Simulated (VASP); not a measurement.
Given:

```xyz
12
Lattice="3.6006 0.0000 0.0000 -1.8003 3.1182 0.0000 0.0000 0.0000 26.7651" Properties=species:S:1:pos:R:3 pbc="T T T"
O      0.0000     2.0788     8.2378
O      0.0000     0.0000    11.1777
O      1.8003     1.0394     9.7077
O      1.8003     1.0394    14.1175
O      0.0000     2.0788    12.6476
O      0.0000     2.0788    17.0573
O      0.0000     0.0000    15.5874
O      1.8003     1.0394    18.5272
Zr     0.0000     0.0000     8.9728
Zr     1.8003     1.0394    11.9126
Zr     0.0000     2.0788    14.8525
Zr     0.0000     0.0000    17.7923
```

Calculation: r2SCAN meta-GGA, VASP's PBE PAW potentials (set 64) (plane waves; VASP). Settings: PREC = Normal, EDIFF = 1E-5, 450 eV cut-off, 6×6×1 Γ-centred mesh, Gaussian smearing of 0.050 eV, potentials O Zr_sv.

Problem. The ions are relaxed. Predict the relaxed structure.

Solution. 
```xyz
12
Lattice="3.6006 0.0000 0.0000 -1.8003 3.1182 0.0000 0.0000 0.0000 26.7651" Properties=species:S:1:pos:R:3 pbc="T T T"
O      0.0000     2.0788     8.2225
O      3.6006     0.0000    11.1535
O      1.8003     1.0394     9.7466
O      1.8003     1.0394    14.1331
O      0.0000     2.0788    12.6320
O      0.0000     2.0788    17.0185
O      0.0000     0.0000    15.6116
O      1.8003     1.0394    18.5426
Zr    -1.8003     3.1182     9.0084
Zr     1.8003     1.0394    11.8985
Zr     0.0000     2.0788    14.8666
Zr     3.6006     0.0000    17.7567
```

Problem. How much energy does the relaxation gain?

Solution. The energy (σ→0) changes by -5.8 meV/atom, in 10 ionic steps.

The cell is a thin slab with vacuum, built from ZrO2 (fluorite, the high-temperature cubic form, which is unstable at 0 K; the monoclinic form is the stable one): (111) face.
